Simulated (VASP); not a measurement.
# NaFe2O4 (P2/m) in VASP: single point with PBE+U

Aim: the single point of NaFe2O4 with PBE+U.

Program: VASP 6.6.1. These are calculated values, not measurements. Logs are shortened: lines on timing, memory, paths and dates and some standing lists are left out, and cuts for length are marked.

## 1. The structure

It takes space group P2/m (No. 10, monoclinic). Conventional cell: a = 5.149 Å, b = 3.054 Å, c = 5.826 Å, α = 90.00°, β = 105.98°, γ = 90.00°. Na (site symmetry 2/m) has 6 O at 2.42 to 2.46 Å as nearest neighbours. Fe (site symmetry 2/m) is surrounded by 6 O at 1.92 to 2.02 Å. Fe (site symmetry 2/m) has 6 O at 2.01 to 2.08 Å as nearest neighbours. O (site symmetry m) is surrounded by 3 Fe at 1.92 to 2.08 Å. O (site symmetry m) is surrounded by 3 Fe at 2.01 to 2.02 Å.

The cell comes from a database or a generator and needn't be the stable form of this composition.

## 2. Single point, PBE+U, collinear spin, typed start

The input, INCAR:

```
PREC = Accurate ; ENCUT = 520
EDIFF = 1E-6 ; ISMEAR = 0
SIGMA = 0.1 ; LREAL = False
LASPH = True ; NELM = 150
ALGO = Normal ; ISIF = 2
LWAVE = False ; LCHARG = False
ISPIN = 2 ; MAGMOM = 0 4.15 4.33 0.18 0.12 0.12 0.18
LORBIT = 11 ; LMAXMIX = 4
LDAU = True ; LDAUTYPE = 2
LDAUL = -1 2 -1 ; LDAUU = 0 5.3 0
LDAUJ = 0 0 0 ; LDAUPRINT = 1
GGA = PE ; NBANDS = 36
```

The input, KPOINTS:

```
Automatic mesh
0
Gamma
  6 4 4
```

The input, POSCAR:

```
NaFe2O4
1.0
   -1.5267604177      2.6444266145     -0.0000000008
   -4.4592042468     -2.5745227722      0.0532083893
    1.4393544444      0.8310116777      5.5833933048
Na Fe O
1 2 4
Direct
    0.5000000000      0.5000000000      0.0000000000
    0.0000000000      0.5000000000      0.5000000000
    0.5000000000      0.0000000000      0.5000000000
    0.0000000000      0.7549206214      0.3138613233
    0.5000000000      0.2792326348      0.3163107214
    0.5000000000      0.7207673652      0.6836892786
    0.0000000000      0.2450793786      0.6861386767
```

Potentials or basis: VASP PAW PBE potentials, release 64 (Na_pv, Fe, O).

On the command line:

```bash
cat potpaw_PBE.64/Na_pv/POTCAR potpaw_PBE.64/Fe/POTCAR potpaw_PBE.64/O/POTCAR > POTCAR
mpirun -np 1 vasp_std > vasp.out
```

OUTCAR:

```text
PREC = Accurate
   ENCUT = 520
   EDIFF = 1E-6
   ISMEAR = 0
   LREAL = False
   LASPH = True
   NELM = 150
   ISIF = 2
   ISPIN = 2
   LORBIT = 11
   GGA = PE

 ion  position               nearest neighbor table
   1  0.500  0.500  0.000-
   2  0.000  0.500  0.500-   4 1.92   7 1.92   5 2.02   6 2.02   5 2.02   6 2.02   3 2.99   3 2.99
                             3 2.99   3 2.99
   3  0.500  0.000  0.500-   5 2.01   6 2.01   4 2.08   7 2.08   4 2.08   7 2.08   2 2.99   2 2.99
                             2 2.99   2 2.99
   4  0.000  0.755  0.314-   2 1.92   3 2.08   3 2.08
   5  0.500  0.279  0.316-   3 2.01   2 2.02   2 2.02
   6  0.500  0.721  0.684-   3 2.01   2 2.02   2 2.02
   7  0.000  0.245  0.686-   2 1.92   3 2.08   3 2.08

  LATTYP: Found a simple monoclinic cell.
 ALAT       =     5.1493204554
 B/A-ratio  =     0.5929949130
 C/A-ratio  =     1.1313168623
 COS(beta)  =    -0.2753819108

  Lattice vectors:

 A1 = (  -4.4592042468,  -2.5745227722,   0.0532083893)
 A2 = (   1.5267604177,  -2.6444266145,   0.0000000008)
 A3 = (   1.4393544444,   0.8310116777,   5.5833933048)

Analysis of symmetry for initial positions (statically):
=====================================================================
 Subroutine PRICEL returns:
 Original cell was already a primitive cell.

 Routine SETGRP: Setting up the symmetry group for a
 simple monoclinic supercell.

 Subroutine GETGRP returns: Found  4 space group operations
 (whereof  4 operations were pure point group operations)
 out of a pool of  4 trial point group operations.

The static configuration has the point symmetry C_2h.

Analysis of symmetry for dynamics (positions and initial velocities):
=====================================================================
 Subroutine PRICEL returns:
 Original cell was already a primitive cell.

 Routine SETGRP: Setting up the symmetry group for a
 simple monoclinic supercell.

 Subroutine GETGRP returns: Found  4 space group operations
 (whereof  4 operations were pure point group operations)
 out of a pool of  4 trial point group operations.

The dynamic configuration has the point symmetry C_2h.

Analysis of structural, dynamic, and magnetic symmetry:
=====================================================================
 Subroutine PRICEL returns:
 Original cell was already a primitive cell.

 Routine SETGRP: Setting up the symmetry group for a
 simple monoclinic supercell.

 Subroutine GETGRP returns: Found  4 space group operations
 (whereof  4 operations were pure point group operations)
 out of a pool of  4 trial point group operations.

The overall configuration has the point symmetry C_2h.

 Subroutine INISYM returns: Found  4 space group operations
 (whereof  4 operations are pure point group operations),
 and found     1 'primitive' translations

----------------------------------------------------------------------------------------

                                     Primitive cell

  volume of cell :      88.0562
[... 165 lines left out ...]
  o =  0.0830  v =  0.0000  0.0000  0.0000  0.0000  0.0000 -0.3750  0.1824  0.8243  0.3159 -0.2165      0.0000  0.0000  0.0000  0.0000  0.0000  0.0000  0.0000  0.0000  0.0000  0.0000
  o =  0.0833  v =  0.0000  0.0000  0.0000  0.0000  0.0000  0.3885  0.5451  0.0000 -0.3147 -0.6729      0.0000  0.0000  0.0000  0.0000  0.0000  0.0000  0.0000  0.0000  0.0000  0.0000
  o =  0.3481  v =  0.0000  0.0000  0.0000  0.0000  0.0000  0.3147 -0.6729  0.0000  0.3885 -0.5451      0.0000  0.0000  0.0000  0.0000  0.0000  0.0000  0.0000  0.0000  0.0000  0.0000
  o =  0.4049  v =  0.0000  0.0000  0.0000  0.0000  0.0000 -0.5622 -0.3803 -0.0044 -0.6587 -0.3246      0.0000  0.0000  0.0000  0.0000  0.0000  0.0000  0.0000  0.0000  0.0000  0.0000
  o =  0.8903  v =  0.5125  0.4029 -0.0229  0.6978  0.2959  0.0000  0.0000  0.0000  0.0000  0.0000      0.0000  0.0000  0.0000  0.0000  0.0000  0.0000  0.0000  0.0000  0.0000  0.0000
  o =  0.9810  v =  0.5659 -0.2314  0.5990 -0.4008  0.3267  0.0000  0.0000  0.0000  0.0000  0.0000      0.0000  0.0000  0.0000  0.0000  0.0000  0.0000  0.0000  0.0000  0.0000  0.0000
  o =  0.9907  v =  0.4088 -0.1847 -0.8004 -0.3199  0.2360  0.0000  0.0000  0.0000  0.0000  0.0000      0.0000  0.0000  0.0000  0.0000  0.0000  0.0000  0.0000  0.0000  0.0000  0.0000
  o =  0.9918  v = -0.3713 -0.5799 -0.0000  0.3348  0.6432  0.0000  0.0000  0.0000  0.0000  0.0000      0.0000  0.0000  0.0000  0.0000  0.0000  0.0000  0.0000  0.0000  0.0000  0.0000
  o =  1.0234  v = -0.3348  0.6432 -0.0000 -0.3713  0.5799  0.0000  0.0000  0.0000  0.0000  0.0000      0.0000  0.0000  0.0000  0.0000  0.0000  0.0000  0.0000  0.0000  0.0000  0.0000

atom =   3  type =  2  l = 2

 onsite density matrix

spin component  1

  1.0130  0.0014 -0.0014  0.0359 -0.0001
  0.0014  1.0195  0.0003  0.0040  0.0343
 -0.0014  0.0003  0.9818  0.0005 -0.0008
  0.0359  0.0040  0.0005  1.0242  0.0014
 -0.0001  0.0343 -0.0008  0.0014  1.0131

spin component  2

  0.1593  0.0105 -0.0072  0.1206  0.0079
  0.0105  0.1799 -0.0008  0.0178  0.1085
 -0.0072 -0.0008  0.0557 -0.0013 -0.0042
  0.1206  0.0178 -0.0013  0.2005  0.0105
  0.0079  0.1085 -0.0042  0.0105  0.1501

 occupancies and eigenvectors

  o =  0.0514  v =  0.0000  0.0000  0.0000  0.0000  0.0000  0.4148 -0.1864  0.7947 -0.3229  0.2395      0.0000  0.0000  0.0000  0.0000  0.0000  0.0000  0.0000  0.0000  0.0000  0.0000
  o =  0.0545  v =  0.0000  0.0000  0.0000  0.0000  0.0000  0.3736  0.5755 -0.0000 -0.3323 -0.6472      0.0000  0.0000  0.0000  0.0000  0.0000  0.0000  0.0000  0.0000  0.0000  0.0000
  o =  0.0626  v =  0.0000  0.0000  0.0000  0.0000  0.0000  0.5207 -0.2601 -0.6065 -0.4506  0.3006      0.0000  0.0000  0.0000  0.0000  0.0000  0.0000  0.0000  0.0000  0.0000  0.0000
  o =  0.2607  v =  0.0000  0.0000  0.0000  0.0000  0.0000  0.3323 -0.6472  0.0000  0.3736 -0.5755      0.0000  0.0000  0.0000  0.0000  0.0000  0.0000  0.0000  0.0000  0.0000  0.0000
  o =  0.3163  v =  0.0000  0.0000  0.0000  0.0000  0.0000 -0.5539 -0.3841  0.0250 -0.6654 -0.3198      0.0000  0.0000  0.0000  0.0000  0.0000  0.0000  0.0000  0.0000  0.0000  0.0000
  o =  0.9805  v = -0.4244  0.1999 -0.7745  0.3463 -0.2451  0.0000  0.0000  0.0000  0.0000  0.0000      0.0000  0.0000  0.0000  0.0000  0.0000  0.0000  0.0000  0.0000  0.0000  0.0000
  o =  0.9816  v = -0.3639 -0.5938  0.0000  0.3428  0.6304  0.0000  0.0000  0.0000  0.0000  0.0000      0.0000  0.0000  0.0000  0.0000  0.0000  0.0000  0.0000  0.0000  0.0000  0.0000
  o =  0.9837  v =  0.5129 -0.2496 -0.6325 -0.4324  0.2961  0.0000  0.0000  0.0000  0.0000  0.0000      0.0000  0.0000  0.0000  0.0000  0.0000  0.0000  0.0000  0.0000  0.0000  0.0000
  o =  1.0487  v =  0.3428 -0.6304  0.0000  0.3639 -0.5938  0.0000  0.0000  0.0000  0.0000  0.0000      0.0000  0.0000  0.0000  0.0000  0.0000  0.0000  0.0000  0.0000  0.0000  0.0000
  o =  1.0571  v = -0.5539 -0.3843  0.0079 -0.6657 -0.3198  0.0000  0.0000  0.0000  0.0000  0.0000      0.0000  0.0000  0.0000  0.0000  0.0000  0.0000  0.0000  0.0000  0.0000  0.0000

 number of electron      47.0000005 magnetization       8.9995259

 Free energy of the ion-electron system (eV)
  ---------------------------------------------------
  ext. energy  EPLUGINS =         0.00000000
  ---------------------------------------------------
  free energy    TOTEN  =       -41.70804460 eV

  energy without entropy =      -41.69936593  energy(sigma->0) =      -41.70370526

 E-fermi :   1.2899     XC(G=0):  -9.7896

 val. band max:        1.2759813230   @ k =   0.5000   0.5000  -0.0000
 cond. band min:       1.2941737352   @ k =   0.5000   0.5000   0.2500
 fundamental gap:      0.0181924122
 Fermi energy:         1.2898726706

 spin component 1

 k-point     1 :       0.0000    0.0000    0.0000
  band No.  band energies     occupation
      1     -20.2659      1.00000
      2     -20.2345      1.00000
      3     -20.2237      1.00000
      4     -17.0605      1.00000
      5     -15.9355      1.00000
      6     -15.7926      1.00000
[... 1817 lines left out ...]
     34      12.7723      0.00000
     35      12.7919      0.00000

 [... further k-points ...]

 [bands above 35 left out]

------------------------ aborting loop because EDIFF is reached ----------------------------------------

  FORCE on cell =-STRESS in cart. coord.  units (eV):
  Direction    XX          YY          ZZ          XY          YZ          ZX
  --------------------------------------------------------------------------------------
  -------------------------------------------------------------------------------------
  Total       -2.1669621     -2.1184684     -0.5708160     -0.0419968      0.1826592      0.3163994
  in kB      -39.4277685    -38.5454274    -10.3859694     -0.7641298      3.3234750      5.7568719
  external PRESSURE =     -29.4530551 kB  Pullay stress =       0.0000000 kB

 VOLUME and BASIS-vectors are now :
 -----------------------------------------------------------------------------
  energy-cutoff  :      520.00
  volume of cell :       88.06
      direct lattice vectors                 reciprocal lattice vectors
    -1.526760418  2.644426614 -0.000000001    -0.163745403  0.283615358 -0.000000000
    -4.459204247 -2.574522772  0.053208389    -0.167675666 -0.096807591  0.057633940
     1.439354444  0.831011678  5.583393305     0.001597909  0.000922553  0.178553316

 POSITION                                       TOTAL-FORCE (eV/Angst)
 -----------------------------------------------------------------------------------
     -2.99298      0.03495      0.02660         0.000000     -0.000000      0.000000
     -1.50992     -0.87176      2.81830         0.000000      0.000000      0.000000
     -0.04370      1.73772      2.79170         0.000000     -0.000000      0.000000
     -2.91459     -1.68274      1.79258        -0.187864     -0.108464      0.163436
     -1.55325      0.86618      1.78094         0.027225      0.015719      0.150646
     -2.99336      0.03474      3.85566        -0.027225     -0.015719     -0.150646
     -0.10526     -0.06077      3.84402         0.187864      0.108464     -0.163436
 -----------------------------------------------------------------------------------
    total drift:                                0.000000      0.000000     -0.000000

  FREE ENERGIE OF THE ION-ELECTRON SYSTEM (eV)
  ---------------------------------------------------
  free  energy   TOTEN  =       -41.7080446011 eV

  energy  without entropy=      -41.6993659265  energy(sigma->0) =      -41.70370526

 total charge

# of ion       s       p       d       tot
------------------------------------------
    1        0.047   5.986   0.000   6.033
    2        0.418   0.640   5.834   6.891
    3        0.369   0.514   5.772   6.655
    4        1.567   3.419   0.000   4.987
    5        1.572   3.396   0.000   4.968
    6        1.572   3.396   0.000   4.968
    7        1.567   3.419   0.000   4.987
--------------------------------------------------
tot          7.111  20.771  11.606  39.488

 magnetization (x)

# of ion       s       p       d       tot
------------------------------------------
    1        0.003   0.003   0.000   0.006
    2        0.028   0.034   3.887   3.950
    3        0.029   0.030   4.298   4.357
    4        0.010   0.121   0.000   0.131
    5        0.011   0.138   0.000   0.148
    6        0.011   0.138   0.000   0.148
    7        0.010   0.121   0.000   0.131
--------------------------------------------------
tot          0.102   0.584   8.186   8.872
```

It took 2.6 min on 1 thread of Intel Xeon 6975P-C (Granite Rapids), shared host; peak memory 0.35 GiB.

Results:

- Free energy: -41.7080 eV
- Pressure: -2.9 GPa
- Largest force: 0.272 eV/Å
- Band gap on the k mesh: none (metal or under the smearing width)
- Net moment: 9.00 μB per cell
- Site moments: Na +0.01; Fe +3.95, +4.36; O +0.13, +0.15 μB
- Valence electrons inside the program's atomic spheres: Na 6.03; Fe 6.89, 6.66; O 4.99, 4.97

Forces on the atoms (eV/Å):
```
Na   0.000  0.000  0.000
Fe   0.000  0.000  0.000
Fe   0.000  0.000  0.000
O   -0.188 -0.108  0.163
O    0.027  0.016  0.151
O   -0.027 -0.016 -0.151
O    0.188  0.108 -0.163
```

Stress tensor (GPa, compression positive):
```
-3.94 -0.08  0.58
-0.08 -3.85  0.33
 0.58  0.33 -1.04
```

Levels at points of the mesh, in eV from the Fermi level:
Spin up:
| k point | band 26 | band 27 | band 28 | band 29 | band 30 | band 31 |
| --- | --- | --- | --- | --- | --- | --- |
| (0.00, 0.00, 0.00) | -0.45 | -0.36 | 0.16 | 0.40 | 4.43 | 8.21 |
| (0.50, 0.00, 0.00) | -1.00 | -0.79 | -0.12 | -0.12 | 8.66 | 9.27 |
| (0.00, 0.50, 0.00) | -0.80 | -0.47 | -0.34 | 0.08 | 6.60 | 6.63 |
| (0.50, 0.50, 0.00) | -0.92 | -0.41 | -0.01 | 0.45 | 9.37 | 9.60 |
| (0.00, 0.00, 0.50) | -0.46 | -0.44 | 0.16 | 0.37 | 6.17 | 6.44 |
| (0.50, 0.00, 0.50) | -0.87 | -0.79 | -0.25 | 0.04 | 8.81 | 9.41 |
| (0.00, 0.50, 0.50) | -0.94 | -0.70 | -0.49 | 0.08 | 7.07 | 7.49 |
| (0.50, 0.50, 0.50) | -0.76 | -0.30 | 0.03 | 0.50 | 8.21 | 9.06 |
Spin down:
| k point | band 16 | band 17 | band 18 | band 19 | band 20 | band 21 | band 22 | band 23 |
| --- | --- | --- | --- | --- | --- | --- | --- | --- |
| (0.00, 0.00, 0.00) | -1.71 | -0.96 | -0.75 | -0.68 | 1.74 | 1.93 | 2.04 | 2.51 |
| (0.50, 0.00, 0.00) | -2.27 | -2.19 | -1.56 | -1.28 | 2.26 | 2.41 | 2.47 | 2.61 |
| (0.00, 0.50, 0.00) | -1.71 | -1.46 | -0.85 | -0.69 | 1.85 | 2.00 | 2.64 | 2.76 |
| (0.50, 0.50, 0.00) | -2.07 | -1.88 | -1.66 | -1.54 | 1.80 | 1.93 | 2.45 | 2.56 |
| (0.00, 0.00, 0.50) | -2.02 | -1.41 | -0.80 | -0.77 | 1.76 | 1.93 | 2.04 | 2.51 |
| (0.50, 0.00, 0.50) | -2.27 | -2.05 | -1.49 | -1.24 | 2.28 | 2.42 | 2.47 | 2.64 |
| (0.00, 0.50, 0.50) | -1.70 | -1.48 | -0.88 | -0.78 | 1.82 | 2.00 | 2.59 | 2.64 |
| (0.50, 0.50, 0.50) | -1.93 | -1.88 | -1.58 | -1.40 | 1.76 | 1.91 | 2.46 | 2.56 |

Eigenvalues of the final occupation matrices:
| site | spin | trace | eigenvalues |
| --- | --- | --- | --- |
| site 2 d | 1 | 4.88 | 0.89 0.98 0.99 0.99 1.02 |
| site 2 d | 2 | 0.98 | 0.07 0.08 0.08 0.35 0.40 |
| site 3 d | 1 | 5.05 | 0.98 0.98 0.98 1.05 1.06 |
| site 3 d | 2 | 0.75 | 0.05 0.05 0.06 0.26 0.32 |
